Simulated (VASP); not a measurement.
```xyz
2
Lattice="0.0000 2.6822 2.6822 2.6822 0.0000 2.6822 2.6822 2.6822 0.0000" Properties=species:S:1:pos:R:3 pbc="T T T"
Mg     0.0000     0.0000     0.0000
Se     2.6822     2.6822     2.6822
```

All values below come from rev-vdW-DF2, VASP's PBE PAW potentials (set 64) (plane waves; VASP). Run with 520 eV cut-off, 8×8×8 Γ-centred mesh, Gaussian smearing of 0.050 eV, potentials Mg Se.

Task: The job: MgSe (rock salt), 2 atoms, rev-vdW-DF2, static run, 520 eV, 8×8×8 Γ-centred mesh. Roughly how much core time does it take on a busy server core?

Result: About 20 core-seconds (one run on a shared machine, a rough figure). It had 29 irreducible k-points, 8 bands, up to 1056 plane waves and 13 electronic steps.

The compound is MgSe in the rock salt structure. This cell is one point of a volume scan, at 0.94 of the reference volume.
